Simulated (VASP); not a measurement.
Set up this calculation in VASP 6.6.1, as the native input.

| Quantity | Value |
| --- | --- |
| Task | single point |
| Functional | r2SCAN |
| Potentials or basis | VASP PAW PBE potentials, release 64 (Co, Ga_d, V_sv) |
| Cutoff | 520 eV |
| k mesh | 5 × 5 × 5 |
| Occupations | fermi-dirac, width 0.0211 eV |
| Spin | no spin polarisation |
| Dipole correction | no |
| Further INCAR settings | ALGO = Normal; EDIFF = 1e-06; NBANDS = 72 |

The system is VGa3Co.

```
Co Ga V
1.0
     3.71194    0.00000    0.00000
     1.85597  -10.71457    0.00000
     0.00000    0.00000   -3.63868
Co Ga V
2 6 2
Direct
  0.20500 0.59000 0.75000
  0.79500 0.41000 0.25000
  0.65300 0.69400 0.75000
  0.34700 0.30600 0.25000
  0.32600 0.34800 0.75000
  0.67400 0.65200 0.25000
  0.52500 0.95000 0.75000
  0.47500 0.05000 0.25000
  0.92800 0.14400 0.75000
  0.07200 0.85600 0.25000
```

The cell was built by a generator and needn't be a form met in nature.

The input as run:

POSCAR

```
VGa3Co
1.0
    3.7119420000      0.0000000000      0.0000000000
    1.8559710000    -10.7145700000      0.0000000000
    0.0000000000      0.0000000000     -3.6386800000
Co Ga V
2 6 2
Direct
    0.2050000000      0.5900000000      0.7500000000
    0.7950000000      0.4100000000      0.2500000000
    0.6530000000      0.6940000000      0.7500000000
    0.3470000000      0.3060000000      0.2500000000
    0.3260000000      0.3480000000      0.7500000000
    0.6740000000      0.6520000000      0.2500000000
    0.5250000000      0.9500000000      0.7500000000
    0.4750000000      0.0500000000      0.2500000000
    0.9280000000      0.1440000000      0.7500000000
    0.0720000000      0.8560000000      0.2500000000
```

INCAR.step1

```
SYSTEM = VGa3Co
  PREC = Accurate
  ENCUT = 520
  ISMEAR = -1
  SIGMA = 0.0211
  LREAL = .FALSE.
  LASPH = .TRUE.
  NELM = 60
  NBANDS = 72
  GGA = PE
  ALGO = Normal
  EDIFF = 1E-4
  LWAVE = .TRUE.
  LCHARG = .FALSE.
```

INCAR.step2

```
SYSTEM = VGa3Co
  PREC = Accurate
  ENCUT = 520
  EDIFF = 1E-6
  ISMEAR = -1
  SIGMA = 0.0211
  LREAL = .FALSE.
  LASPH = .TRUE.
  NELM = 60
  ALGO = Normal
  ISIF = 2
  LWAVE = .FALSE.
  LCHARG = .FALSE.
  METAGGA = R2SCAN
  LMIXTAU = .TRUE.
  NBANDS = 72
  ISTART = 1
```

KPOINTS

```
Automatic mesh
0
G
  5 5 5
  0 0 0
```

Potentials or basis: VASP PAW PBE potentials, release 64 (Co, Ga_d, V_sv).

Run with:

```console
$ cat potpaw_PBE.64/Co/POTCAR potpaw_PBE.64/Ga_d/POTCAR potpaw_PBE.64/V_sv/POTCAR > POTCAR
$ cp INCAR.step1 INCAR
$ mpirun -np 1 vasp_std > vasp.out
$ cp INCAR.step2 INCAR
$ mpirun -np 1 vasp_std > vasp.out
```

It gave:

```yaml
Pressure: 30.6 GPa
Largest_force: 8.575 eV/Å
Band_gap_on_the_k_mesh: none (metal or under the smearing width)
```

Caveat: the pressure on the cell as given is tens of GPa; the PAW data sets were made with another functional, which shifts forces and pressure a little.

Wall time 11 min on 1 thread of Intel(R) Xeon(R) 6975P-C (Granite Rapids), on a shared host, peak memory 0.41 GiB.
